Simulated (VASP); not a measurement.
These are PBE GGA, VASP's PBE PAW potentials (set 64) (plane waves; VASP 6.6.1) values and carry that method's errors.

Input for VASP

POSCAR:
```
VN
1
    0.0000000000     2.0260570000     2.1167170000
    2.1273930000     0.0000000000     2.1167170000
    2.1273930000     2.0260570000     0.0000000000
V N
1 1
Direct
  0.0000000000   0.0000000000   0.0000000000
  0.4903130000   0.5096870000   0.5096870000
```

### INCAR
```
ALGO = Normal
EDIFF = 1E-6
ENCUT = 520
GGA = PE
ISIF = 2
ISMEAR = 1
LASPH = .TRUE.
LCHARG = .FALSE.
LMAXMIX = 4
LREAL = .FALSE.
LWAVE = .FALSE.
NELM = 100
PREC = Accurate
SIGMA = 0.1
SYSTEM = VN
```

KPOINTS:
```
kpoints
0
G
 14 14 14
0 0 0
```

POTCAR, in this order: V_sv N (PBE.64 set). Program: vasp_std.

Output

**OUTCAR**
```
 ion  position               nearest neighbor table
   1  0.000  0.000  0.000-   2 2.03   2 2.03   2 2.09   2 2.12   2 2.12   2 2.17
   2  0.490  0.510  0.510-   1 2.03   1 2.03   1 2.09   1 2.12   1 2.12   1 2.17
  LATTYP: Found a face centered orthorhombic cell.
 ALAT       =     4.0521140000
 B/A-ratio  =     1.0447470135
 C/A-ratio  =     1.0500163618
 Subroutine PRICEL returns:
 Original cell was already a primitive cell.
 Subroutine GETGRP returns: Found  4 space group operations
The static configuration has the point symmetry C_2v.
The dynamic configuration has the point symmetry C_2v.
 Subroutine INISYM returns: Found  4 space group operations
 Subroutine IBZKPT returns following result:
 Found    428 irreducible k-points:

 Following reciprocal coordinates:
            Coordinates               Weight
  0.000000  0.000000  0.000000      1.000000
  0.071429 -0.000000 -0.000000      8.000000
  0.142857  0.000000  0.000000      8.000000
  0.214286  0.000000 -0.000000      8.000000
  0.285714 -0.000000 -0.000000      8.000000
  0.357143  0.000000 -0.000000      8.000000
  0.428571  0.000000 -0.000000      8.000000
  0.500000 -0.000000 -0.000000      4.000000
  0.071429  0.071429  0.000000      2.000000
  0.142857  0.071429 -0.000000      8.000000
  0.214286  0.071429  0.000000      8.000000
  0.285714  0.071429 -0.000000      8.000000
  0.357143  0.071429 -0.000000      8.000000
  0.428571  0.071429 -0.000000      8.000000
  0.500000  0.071429 -0.000000      8.000000
 -0.428571  0.071429  0.000000      8.000000
 -0.357143  0.071429  0.000000      8.000000
 -0.285714  0.071429  0.000000      8.000000
 -0.214286  0.071429  0.000000      8.000000
 -0.142857  0.071429  0.000000      8.000000
 -0.071429  0.071429  0.000000      4.000000
  0.142857  0.142857  0.000000      2.000000
...
```

### OSZICAR
```
       N       E                     dE             d eps       ncg     rms          rms(c)
DAV:   1     0.148448739555E+03    0.14845E+03   -0.10072E+04 11128   0.157E+03
DAV:   2    -0.165854610529E+02   -0.16503E+03   -0.15972E+03 12048   0.422E+02
DAV:   3    -0.244960119172E+02   -0.79106E+01   -0.78034E+01 12124   0.938E+01
DAV:   4    -0.246187143951E+02   -0.12270E+00   -0.12228E+00 12764   0.112E+01
DAV:   5    -0.246203621761E+02   -0.16478E-02   -0.16454E-02 12412   0.113E+00    0.280E+01
DAV:   6    -0.205496765593E+02    0.40707E+01   -0.34190E+01 14337   0.727E+01    0.105E+01
DAV:   7    -0.194093713594E+02    0.11403E+01   -0.10015E+01 13427   0.385E+01    0.906E+00
DAV:   8    -0.192496712143E+02    0.15970E+00   -0.82853E-01 11889   0.134E+01    0.136E+00
DAV:   9    -0.192389176613E+02    0.10754E-01   -0.38830E-02 11928   0.269E+00    0.404E-01
DAV:  10    -0.192372473539E+02    0.16703E-02   -0.46680E-03 15373   0.923E-01    0.330E-01
DAV:  11    -0.192368648214E+02    0.38253E-03   -0.32713E-03 11233   0.785E-01    0.171E-01
DAV:  12    -0.192368014012E+02    0.63420E-04   -0.15696E-04 11188   0.186E-01    0.747E-02
DAV:  13    -0.192367892842E+02    0.12117E-04   -0.83004E-05 11483   0.115E-01    0.715E-03
DAV:  14    -0.192367889919E+02    0.29233E-06   -0.20781E-06  9219   0.166E-02
   1 F= -.19236789E+02 E0= -.19236408E+02  d E =-.114167E-02
```

OUTCAR:
```
------------------------ aborting loop because EDIFF is reached ----------------------------------------
  FORCE on cell =-STRESS in cart. coord.  units (eV):
  Direction    XX          YY          ZZ          XY          YZ          ZX
  --------------------------------------------------------------------------------------
  Total       -1.8944466      0.0775483     -1.8378117      0.0000000      0.0000000      0.0000000
  in kB     -166.3415602      6.8091160   -161.3687401      0.0000000      0.0000000      0.0000000
  external PRESSURE =    -106.9670614 kB  Pullay stress =       0.0000000 kB
  volume of cell :       18.25
      direct lattice vectors                 reciprocal lattice vectors
     0.000000000  2.026057000  2.116717000    -0.235029447  0.246784765  0.236214855
     2.127393000  0.000000000  2.116717000     0.235029447 -0.246784765  0.236214855
     2.127393000  2.026057000  0.000000000     0.235029447  0.246784765 -0.236214855
  FREE ENERGIE OF THE ION-ELECTRON SYSTEM (eV)
  ---------------------------------------------------
  free  energy   TOTEN  =       -19.2367889919 eV

  energy  without entropy=      -19.2356473266  energy(sigma->0) =      -19.23640844
```
(Selected blocks of OUTCAR.)

The compound is VN in the rock salt structure, which distorts at low temperature. The cell was not relaxed at this level, atoms are displaced from their ideal sites. The run is not spin-polarised, so no magnetic state was tried. VASP warned that the highest band is occupied, so more bands are needed.
